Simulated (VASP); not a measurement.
# A VASP study of GdPIr (vdW-DF-cx): structure first, properties next, part 4 of 6

What structure does GdPIr take at this level, and what are its properties? The cell is invented: it takes the structure of a Materials Project entry for GdPPt (space group 187 there), with some of its atoms replaced by other elements, volume scaled by an estimate. It may not be a known or stable phase.

VASP 6.6.1, plane waves and PAW; the level of theory is named at each step.

Still holding for the runs below: The cell holds one magnetic atom, so no antiferromagnetic order fits into it. Without U or exact exchange the f electrons of Gd come out too delocalised, which can shrink the cell and pin f bands at the Fermi level.

So far, moment of the cell, from the last line of the log (μB): step 3 (relaxing cell and atoms (vdW-DF-cx)) 6.98. The relaxed cell has a = 4.063, c = 3.926 Å (conventional setting).

## Step 5: Band structure (vdW-DF-cx)

Level of this step: vdW-DF-cx, spin-polarised from a ferromagnetic start; plane waves and PAW (Ir, Gd, P); invented cell (VASP).

The mesh alone shows little of the dispersion and can miss band extrema, so KPOINTS_OPT adds a path through the symmetry points after the self-consistent cycle.

INCAR

```
SYSTEM = GdPIr
PREC = Accurate
ENCUT = 450
EDIFF = 1E-06
NELM = 100
ISMEAR = -1
SIGMA = 0.05
LREAL = .FALSE.
ALGO = Normal
GGA = CX
AGGAC = 0
LUSE_VDW = .TRUE.
LASPH = .TRUE.
NBANDS = 30
ISPIN = 2
MAGMOM = 0.004 6.747 -0.017
LMAXMIX = 6
LORBIT = 11
LWAVE = .FALSE.
LCHARG = .FALSE.
```

POSCAR

```
GdPIr
1.0
    4.0626492480     -0.0000000029      0.0000000000
   -2.0313241289      3.5183571954      0.0000000000
    0.0000000000      0.0000000000      3.9264200280
Ir Gd P
1 1 1
Direct
    0.3333333300      0.6666666700      0.5000000000
    0.0000000000      0.0000000000      0.0000000000
    0.6666666700      0.3333333300      0.5000000000
```

KPOINTS

```
Automatic mesh
0
Gamma
8 8 7
0 0 0
```

KPOINTS_OPT

```
Line mode
16
Line-mode
Reciprocal
  0.00000000   0.00000000   0.00000000 GAMMA
  0.50000000   0.00000000   0.00000000 M

  0.50000000   0.00000000   0.00000000 M
  0.33333333   0.33333333   0.00000000 K

  0.33333333   0.33333333   0.00000000 K
  0.00000000   0.00000000   0.00000000 GAMMA

  0.00000000   0.00000000   0.00000000 GAMMA
  0.00000000   0.00000000   0.50000000 A

  0.00000000   0.00000000   0.50000000 A
  0.50000000   0.00000000   0.50000000 L

  0.50000000   0.00000000   0.50000000 L
  0.33333333   0.33333333   0.50000000 H

  0.33333333   0.33333333   0.50000000 H
  0.00000000   0.00000000   0.50000000 A

  0.50000000   0.00000000   0.50000000 L
  0.50000000   0.00000000   0.00000000 M

  0.33333333   0.33333333   0.00000000 K
  0.33333333   0.33333333   0.50000000 H
```

The projector-augmented-wave data sets are Ir, Gd and P (PBE family, release 64).

Run with:

```bash
$ mpirun -np 1 vasp_std
```

The program printed:

```text
[... set-up lines as in an earlier step ...]
 entering main loop
       N       E                     dE             d eps       ncg     rms          rms(c)
DAV:   1     0.189851334784E+03    0.18985E+03   -0.10640E+04  7170   0.450E+03
DAV:   2     0.742709720408E+01   -0.18242E+03   -0.15418E+03  7150   0.526E+02
DAV:   3    -0.172504687288E+02   -0.24678E+02   -0.23778E+02  7066   0.112E+02
DAV:   4    -0.203677905760E+02   -0.31173E+01   -0.30813E+01  9342   0.286E+01
DAV:   5    -0.206097581969E+02   -0.24197E+00   -0.24139E+00  7466   0.845E+00    0.472E+01
DAV:   6    -0.198297732221E+02    0.77998E+00   -0.15748E+01  7270   0.151E+02    0.913E+01
DAV:   7    -0.212017216171E+02   -0.13719E+01   -0.13552E+00  7942   0.136E+01    0.721E+01
DAV:   8    -0.220438249861E+02   -0.84210E+00   -0.64721E-01  7506   0.242E+01    0.390E+01
DAV:   9    -0.222731334270E+02   -0.22931E+00   -0.95228E-01  8320   0.326E+01    0.128E+01
DAV:  10    -0.222381146195E+02    0.35019E-01   -0.17713E-01  8800   0.169E+01    0.752E+00
DAV:  11    -0.222418724445E+02   -0.37578E-02   -0.31839E-02  8214   0.137E+00    0.825E+00
DAV:  12    -0.222416491505E+02    0.22329E-03   -0.63078E-03  8266   0.381E+00    0.423E+00
DAV:  13    -0.222414156286E+02    0.23352E-03   -0.43796E-03  7188   0.355E+00    0.139E+00
DAV:  14    -0.222412863142E+02    0.12931E-03   -0.11537E-03  8848   0.951E-01    0.392E-01
DAV:  15    -0.222411630862E+02    0.12323E-03   -0.30820E-04  7272   0.762E-01    0.169E-01
DAV:  16    -0.222411683297E+02   -0.52436E-05   -0.17247E-04  7870   0.871E-02    0.128E-01
DAV:  17    -0.222411620091E+02    0.63206E-05   -0.20858E-05  8046   0.397E-02    0.327E-02
DAV:  18    -0.222411632295E+02   -0.12203E-05   -0.94467E-07  3478   0.456E-02    0.150E-02
DAV:  19    -0.222411615431E+02    0.16864E-05   -0.16137E-06  4230   0.597E-02    0.248E-02
DAV:  20    -0.222411617707E+02   -0.22762E-06   -0.32145E-07  2898   0.300E-02
   1 F= -.22241162E+02 E0= -.22233781E+02  d E =-.147623E-01  mag=     6.9761
 Start KPOINTS_OPT (optional k-point list driver)
k-point batch [1-40\144]
       N       E                     dE             ncg
DAV:   1     0.468067419581E+04   -0.22454E+05     7080
DAV:   2    -0.257186810934E+04   -0.72525E+04     6838
DAV:   3    -0.357763568370E+04   -0.10058E+04     6598
DAV:   4    -0.371100104472E+04   -0.13337E+03     8968
DAV:   5    -0.372991898065E+04   -0.18918E+02     7730
DAV:   6    -0.373103758782E+04   -0.11186E+01     7954
DAV:   7    -0.373107920788E+04   -0.41620E-01     7382
DAV:   8    -0.373108099171E+04   -0.17838E-02     7890
DAV:   9    -0.373108106585E+04   -0.74147E-04     7128
DAV:  10    -0.373108106871E+04   -0.28576E-05     4286
DAV:  11    -0.373108106909E+04   -0.37897E-06     3462
[...]
k-point batch [121-144\144]
       N       E                     dE             ncg
DAV:   1     0.174579425473E+05   -0.20731E+05     4216
DAV:   2     0.131764813065E+05   -0.42815E+04     4164
DAV:   3     0.125845760859E+05   -0.59191E+03     3970
DAV:   4     0.125078222841E+05   -0.76754E+02     5438
DAV:   5     0.124953240103E+05   -0.12498E+02     4548
DAV:   6     0.124945338210E+05   -0.79019E+00     4848
DAV:   7     0.124945019812E+05   -0.31840E-01     4306
DAV:   8     0.124945007099E+05   -0.12714E-02     4846
DAV:   9     0.124945006510E+05   -0.58857E-04     4224
DAV:  10     0.124945006489E+05   -0.21642E-05     2686
DAV:  11     0.124945006486E+05   -0.27272E-06     2210
```

It took 4.6 min on 1 MPI rank of AMD EPYC 9R45, shared host; peak memory 0.38 GiB.

From OUTCAR (step 5):

```text
   k-points           NKPTS =     40   k-points in BZ     NKDIM =     40   number of bands    NBANDS=     30

   NELECT =      32.0000    total number of electrons

 E-fermi :   6.4767

 spin component 1
 k-point     1 :       0.0000    0.0000    0.0000
  band No.  band energies     occupation
    ...
     14       2.5385      1.00000
     15       2.6736      1.00000
     16       4.3886      1.00000
     17       4.3886      1.00000
     18       5.1561      1.00000
     19       6.5311      0.25209
     20       7.1143      0.00000
     21       7.1143      0.00000
     22       9.8988      0.00000
     23       9.8988      0.00000
    ...

 k-point     2 :       0.1250   -0.0000    0.0000
  band No.  band energies     occupation
    ...
     15       2.7797      1.00000
     16       4.0975      1.00000
     17       4.2854      1.00000
     18       5.2748      1.00000
     19       6.3280      0.95137
     20       7.1320      0.00000
     21       7.2537      0.00000
     22       9.7892      0.00000
     23      10.0824      0.00000
     24      10.4868      0.00000
    ...

Total vdW correction in eV:      4.7302539

  Total        0.0170699      0.0170699      0.0092325      0.0000000      0.0000000      0.0000000
  in kB        0.4872988      0.4872987      0.2635622      0.0000001      0.0000000      0.0000000
  external PRESSURE =       0.4127199 kB  Pullay stress =       0.0000000 kB

 POSITION                                       TOTAL-FORCE (eV/Angst)
 -----------------------------------------------------------------------------------
      0.00000      2.34557      1.96321        -0.000000      0.000000      0.000000
      0.00000      0.00000      0.00000         0.000000     -0.000000      0.000000
      2.03132      1.17279      1.96321        -0.000000     -0.000000      0.000000
 -----------------------------------------------------------------------------------
    total drift:                               -0.000001     -0.000002     -0.000000

  FREE ENERGIE OF THE ION-ELECTRON SYSTEM (eV)
  ---------------------------------------------------
  free  energy   TOTEN  =       -22.2411617707 eV

  energy  without entropy=      -22.2263994927  energy(sigma->0) =      -22.23378063

Total vdW correction in eV:      4.7302417

[... 9 parts as in an earlier step ...]

[... 13 further parts left out ...]
```

Spin-orbit coupling is off here; with elements this heavy it splits and shifts levels by tenths of an eV or more.

This step gave:

| Quantity | Value |
| --- | --- |
| SCF cycles | 20 |
| bands | 30 |
| pressure | 0.04127 GPa |

Spin up. The electronic bands at the labelled points (eV, zero at the Fermi level; # counts the bands kept):

| point | #11 | #12 | #13 | #14 | #15 | #16 | #17 | #18 |
| --- | --- | --- | --- | --- | --- | --- | --- | --- |
| Γ | -2.09 | -2.09 | -1.32 | 0.05 | 0.64 | 0.64 | 3.42 | 3.42 |
| 0.53 of the way | -3.07 | -2.46 | -1.30 | -0.65 | 0.43 | 0.97 | 3.63 | 3.88 |
| M | -3.52 | -2.73 | -2.72 | -0.47 | 0.33 | 1.31 | 3.98 | 4.00 |
| 0.53 of the way | -3.47 | -2.94 | -2.30 | -0.84 | 0.52 | 1.82 | 2.61 | 3.31 |
| K | -3.24 | -3.09 | -2.08 | -1.11 | 1.14 | 1.54 | 2.51 | 2.97 |
| 0.47 of the way | -3.37 | -2.27 | -1.76 | -0.52 | -0.11 | 1.37 | 3.26 | 3.76 |
| Γ | -2.09 | -2.09 | -1.32 | 0.05 | 0.64 | 0.64 | 3.42 | 3.42 |
| 0.47 of the way | -2.41 | -2.41 | -1.55 | 0.89 | 0.89 | 0.94 | 3.55 | 3.76 |
| A | -2.94 | -2.94 | -1.08 | 2.00 | 2.00 | 2.91 | 2.95 | 3.34 |
| 0.47 of the way | -2.66 | -2.07 | -1.13 | -0.84 | 0.08 | 1.15 | 3.60 | 3.73 |
| L | -2.46 | -2.34 | -2.01 | -1.23 | -0.62 | -0.17 | 4.11 | 4.47 |
| 0.47 of the way | -2.74 | -2.64 | -1.71 | -1.24 | -0.51 | -0.09 | 4.43 | 4.53 |
| H | -3.00 | -2.87 | -1.63 | -1.30 | -0.48 | 0.09 | 4.53 | 4.60 |
| 0.47 of the way | -2.66 | -1.83 | -1.48 | -1.16 | -0.32 | 0.58 | 3.72 | 3.79 |
| A | -2.94 | -2.94 | -1.08 | 2.00 | 2.00 | 2.91 | 2.95 | 3.34 |
| jump to L | -2.46 | -2.34 | -2.01 | -1.23 | -0.62 | -0.17 | 4.11 | 4.47 |
| 0.53 of the way | -2.96 | -2.66 | -2.49 | -1.11 | -0.09 | 1.09 | 3.52 | 3.94 |
| M | -3.52 | -2.73 | -2.72 | -0.47 | 0.33 | 1.31 | 3.98 | 4.00 |
| jump to K | -3.24 | -3.09 | -2.08 | -1.11 | 1.14 | 1.54 | 2.51 | 2.97 |
| 0.47 of the way | -3.22 | -2.58 | -2.35 | -1.31 | 0.16 | 0.98 | 3.71 | 3.74 |
| H | -3.00 | -2.87 | -1.63 | -1.30 | -0.48 | 0.09 | 4.53 | 4.60 |

Of the projections kept (Ir, Gd, P), the largest for each band there; the rest of the weight can lie on other orbitals:

| point | #11 | #12 | #13 | #14 | #15 | #16 | #17 | #18 |
| --- | --- | --- | --- | --- | --- | --- | --- | --- |
| Γ | Ir 0.88 | Ir 0.88 | P 0.73 | Gd 0.43 | Ir 0.53 | Ir 0.53 | Gd 0.92 | Gd 0.92 |
| M | Ir 0.82 | Ir 0.89 | Ir 0.89 | Ir 0.69 | Ir 0.69 | Ir 0.51 | Gd 0.39 | Gd 0.91 |
| K | Ir 0.73 | Ir 0.79 | Ir 0.95 | Ir 0.94 | Gd 0.73 | Ir 0.62 | Gd 0.81 | Gd 0.51 |
| Γ | Ir 0.88 | Ir 0.88 | P 0.73 | Gd 0.43 | Ir 0.53 | Ir 0.53 | Gd 0.92 | Gd 0.92 |
| A | Ir 0.88 | Ir 0.88 | Ir 0.96 | Ir 0.44 | Ir 0.44 | Ir 0.55 | Gd 0.59 | Gd 0.60 |
| L | Ir 0.90 | Ir 0.92 | Ir 0.75 | Ir 0.94 | Ir 0.64 | Ir 0.63 | Gd 1.00 | Ir 0.37 |

Spin down. The electronic bands at the labelled points (eV, zero at the Fermi level; # counts the bands kept):

| point | #4 | #5 | #6 | #7 | #8 | #9 | #10 | #11 |
| --- | --- | --- | --- | --- | --- | --- | --- | --- |
| Γ | -2.31 | -2.31 | -1.49 | -0.10 | 0.69 | 0.69 | 1.12 | 1.18 |
| 0.53 of the way | -3.29 | -2.54 | -1.33 | -0.65 | 0.21 | 0.73 | 1.06 | 1.07 |
| M | -3.35 | -2.78 | -2.70 | -0.74 | 0.35 | 0.90 | 0.98 | 1.02 |
| 0.53 of the way | -3.46 | -3.00 | -2.33 | -0.95 | 0.44 | 0.93 | 0.98 | 1.01 |
| K | -3.38 | -3.07 | -2.12 | -1.15 | 0.59 | 0.96 | 0.99 | 1.02 |
| 0.47 of the way | -3.32 | -2.37 | -1.81 | -0.50 | -0.12 | 0.77 | 1.03 | 1.06 |
| Γ | -2.31 | -2.31 | -1.49 | -0.10 | 0.69 | 0.69 | 1.12 | 1.18 |
| 0.47 of the way | -2.52 | -2.52 | -1.82 | 0.46 | 0.72 | 0.72 | 1.12 | 1.16 |
| A | -2.85 | -2.85 | -1.26 | 0.76 | 0.76 | 0.76 | 1.11 | 1.11 |
| 0.47 of the way | -2.64 | -1.89 | -1.23 | -0.88 | 0.04 | 0.62 | 1.06 | 1.06 |
| L | -2.44 | -2.38 | -1.86 | -1.26 | -0.54 | 0.18 | 1.02 | 1.03 |
| 0.47 of the way | -2.68 | -2.63 | -1.63 | -1.27 | -0.46 | 0.29 | 1.02 | 1.03 |
| H | -3.07 | -2.66 | -1.61 | -1.31 | -0.42 | 0.48 | 1.00 | 1.02 |
| 0.47 of the way | -2.66 | -1.82 | -1.29 | -1.20 | -0.31 | 0.46 | 1.02 | 1.04 |
| A | -2.85 | -2.85 | -1.26 | 0.76 | 0.76 | 0.76 | 1.11 | 1.11 |
| jump to L | -2.44 | -2.38 | -1.86 | -1.26 | -0.54 | 0.18 | 1.02 | 1.03 |
| 0.53 of the way | -2.92 | -2.65 | -2.44 | -1.17 | -0.09 | 0.93 | 1.00 | 1.02 |
| M | -3.35 | -2.78 | -2.70 | -0.74 | 0.35 | 0.90 | 0.98 | 1.02 |
| jump to K | -3.38 | -3.07 | -2.12 | -1.15 | 0.59 | 0.96 | 0.99 | 1.02 |
| 0.47 of the way | -3.29 | -2.50 | -2.35 | -1.33 | 0.02 | 0.98 | 1.03 | 1.07 |
| H | -3.07 | -2.66 | -1.61 | -1.31 | -0.42 | 0.48 | 1.00 | 1.02 |

Of the projections kept (Ir, Gd, P), the largest for each band there; the rest of the weight can lie on other orbitals:

| point | #4 | #5 | #6 | #7 | #8 | #9 | #10 | #11 |
| --- | --- | --- | --- | --- | --- | --- | --- | --- |
| Γ | Ir 0.93 | Ir 0.93 | P 0.70 | Gd 0.62 | Gd 0.70 | Gd 0.70 | Gd 1.00 | Gd 0.97 |
| M | Ir 0.86 | Ir 0.95 | Ir 0.93 | Ir 0.60 | Ir 0.58 | Gd 0.95 | Gd 0.98 | Gd 0.99 |
| K | Ir 0.86 | Ir 0.91 | Ir 0.96 | Ir 0.92 | Gd 0.69 | Gd 0.96 | Gd 0.97 | Gd 0.99 |
| Γ | Ir 0.93 | Ir 0.93 | P 0.70 | Gd 0.62 | Gd 0.70 | Gd 0.70 | Gd 1.00 | Gd 0.97 |
| A | Ir 0.92 | Ir 0.92 | Ir 0.93 | Gd 0.97 | Gd 0.88 | Gd 0.88 | Gd 1.00 | Gd 1.00 |
| L | Ir 0.92 | Ir 0.95 | Ir 0.75 | Ir 0.95 | Ir 0.65 | Ir 0.60 | Gd 0.99 | Gd 1.00 |

There is no gap at this level.

## Step 6: Total and projected DOS (vdW-DF-cx)

A density of states needs more k-points than a total energy; ISMEAR = -5 takes tetrahedra, and LORBIT projects the states on the PAW spheres. The mesh is finer than in the run before.

INCAR: that of step 5 with these lines changed.

```diff
@@ -5,3 +5,3 @@
 NELM = 100
-ISMEAR = -1
+ISMEAR = -5
 SIGMA = 0.05
@@ -20 +20,2 @@
 LCHARG = .FALSE.
+NEDOS = 2001
```

POSCAR is that of step 5.

KPOINTS

```
Automatic mesh
0
Gamma
11 11 10
0 0 0
```

Run with:

```bash
$ mpirun -np 1 vasp_std
```

The program printed:

```text
[... set-up lines as in an earlier step ...]
 entering main loop
       N       E                     dE             d eps       ncg     rms          rms(c)
DAV:   1     0.191430926664E+03    0.19143E+03   -0.10617E+04 17160   0.452E+03
DAV:   2     0.781120563591E+01   -0.18362E+03   -0.15449E+03 17236   0.532E+02
DAV:   3    -0.171584705515E+02   -0.24970E+02   -0.24130E+02 16818   0.115E+02
DAV:   4    -0.203506028876E+02   -0.31921E+01   -0.31621E+01 22510   0.296E+01
DAV:   5    -0.205966836830E+02   -0.24608E+00   -0.24563E+00 17820   0.849E+00    0.472E+01
DAV:   6    -0.195166897824E+02    0.10800E+01   -0.15672E+01 17002   0.153E+02    0.906E+01
DAV:   7    -0.206705568319E+02   -0.11539E+01   -0.14295E+00 19196   0.121E+01    0.716E+01
DAV:   8    -0.217775366510E+02   -0.11070E+01   -0.45601E-01 17792   0.197E+01    0.403E+01
DAV:   9    -0.222469023930E+02   -0.46937E+00   -0.10209E+00 18648   0.307E+01    0.779E+00
DAV:  10    -0.222277490867E+02    0.19153E-01   -0.22107E-01 22008   0.111E+01    0.713E+00
DAV:  11    -0.222311305440E+02   -0.33815E-02   -0.34067E-02 20782   0.155E+00    0.101E+01
DAV:  12    -0.222312718150E+02   -0.14127E-03   -0.12924E-03 21572   0.183E-01    0.102E+01
DAV:  13    -0.222311519083E+02    0.11991E-03   -0.12753E-04 22408   0.416E-01    0.101E+01
DAV:  14    -0.222304854515E+02    0.66646E-03   -0.20541E-04 17938   0.216E-01    0.799E+00
DAV:  15    -0.222305635180E+02   -0.78066E-04   -0.27593E-03 19094   0.105E+00    0.333E+00
DAV:  16    -0.222302102850E+02    0.35323E-03   -0.10288E-03 21104   0.104E+00    0.298E+00
DAV:  17    -0.222306629652E+02   -0.45268E-03   -0.11518E-03 17156   0.109E+00    0.443E-01
DAV:  18    -0.222305382268E+02    0.12474E-03   -0.39677E-04 17412   0.106E+00    0.611E-01
DAV:  19    -0.222305380865E+02    0.14028E-06   -0.71831E-05 22540   0.259E-01    0.133E-01
DAV:  20    -0.222305332421E+02    0.48444E-05   -0.13383E-05 20342   0.102E-01    0.792E-02
DAV:  21    -0.222305324589E+02    0.78323E-06   -0.23891E-06 12488   0.157E-02
   1 F= -.22230532E+02 E0= -.22230532E+02  d E =0.000000E+00  mag=     6.9415
 -----------------------------------------------------------------------------
|                                                                             |
|           W    W    AA    RRRRR   N    N  II  N    N   GGGG   !!!           |
|           W    W   A  A   R    R  NN   N  II  NN   N  G    G  !!!           |
|           W    W  A    A  R    R  N N  N  II  N N  N  G       !!!           |
|           W WW W  AAAAAA  RRRRR   N  N N  II  N  N N  G  GGG   !            |
|           WW  WW  A    A  R   R   N   NN  II  N   NN  G    G                |
|           W    W  A    A  R    R  N    N  II  N    N   GGGG   !!!           |
|                                                                             |
|     Tetrahedron method does not include variations of the Fermi             |
|     occupations, so forces and stress will be inaccurate. We suggest        |
|     using a different smearing scheme ISMEAR = 1 or 2 for metals in         |
|     relaxations.                                                            |
|                                                                             |
 -----------------------------------------------------------------------------
```

Wall time 4.4 min (1 MPI rank); peak memory 0.49 GiB.

OUTCAR, selected parts (step 6):

```text
   k-points           NKPTS =     96   k-points in BZ     NKDIM =     96   number of bands    NBANDS=     30

   NELECT =      32.0000    total number of electrons

 E-fermi :   6.4520

 spin component 1
 k-point     1 :       0.0000    0.0000    0.0000
  band No.  band energies     occupation
    ...
     14       2.5445      1.00000
     15       2.6785      1.00000
     16       4.3927      1.00000
     17       4.3927      1.00000
     18       5.1603      1.00000
     19       6.5363      0.00000
     20       7.1180      0.00000
     21       7.1180      0.00000
     22       9.9027      0.00000
     23       9.9027      0.00000
    ...

 k-point     2 :       0.0909   -0.0000    0.0000
  band No.  band energies     occupation
    ...
     14       2.5497      1.00000
     15       2.7403      1.00000
     16       4.2348      1.00000
     17       4.3362      1.00000
     18       5.2148      1.00000
     19       6.4586      0.49502
     20       7.1323      0.00000
     21       7.1832      0.00000
     22       9.8606      0.00000
     23      10.0026      0.00000
    ...

Total vdW correction in eV:      4.7305557

  Total        0.0371423      0.0371423      0.0080844      0.0000000     -0.0000000      0.0000000
  in kB        1.0603123      1.0603122      0.2307871      0.0000001     -0.0000000      0.0000000
  external PRESSURE =       0.7838039 kB  Pullay stress =       0.0000000 kB

  FREE ENERGIE OF THE ION-ELECTRON SYSTEM (eV)
  ---------------------------------------------------
  free  energy   TOTEN  =       -22.2305324589 eV

  energy  without entropy=      -22.2305324589  energy(sigma->0) =      -22.23053246

Total vdW correction in eV:      4.7305253

 magnetization (x)
# of ion       s       p       d       f       tot
--------------------------------------------------
    1       -0.008   0.008  -0.012   0.000  -0.012
    2       -0.003  -0.072   0.058   6.759   6.742
    3       -0.005  -0.015   0.000   0.000  -0.020
--------------------------------------------------
tot         -0.016  -0.079   0.046   6.759   6.710

[... 7 parts as in an earlier step ...]

[... 15 further parts left out ...]
```

Flat bands give spikes narrower than the energy grid here, so the curve is not tabled. With tetrahedra the forces and stress of a metal are not exact derivatives of the energy.

Numbers from this step:

```yaml
scf_cycles: 21
irreducible_k_points: 96
free_energy_toten: -22.23 eV
fermi_energy: 6.452 eV
pressure: 0.07838 GPa
moment_of_the_cell_from_the_last_line_of_the_log: 6.941 μB
dos_at_the_fermi_level: 2.183 states/eV/cell
```

The finer mesh and the other smearing move the Fermi level by -0.02 eV from the 8×8×7 run, a small shift, which tests the Fermi level alone.

(Part 4 of 6 ends here.)

[Lines on the potential files, build, host, timing and source positions are cut from VASP's logs without a mark.]

[Logs are printed without paths, hosts, clocks, repeated set-up lines and the standing remarks that a program may print on its own settings, such as how far it seeks lower states.]

[Hosts, paths, dates, database ids (printed as entryN), source tags and the programs' standing remarks are cut or masked in the printed files.]

[A measured line is paired with the nearest computed mode of its activity, which favours agreement.]

[In band tables of VASP the shares of atoms and orbitals are scaled to a sum of 1 inside the atoms' spheres.]
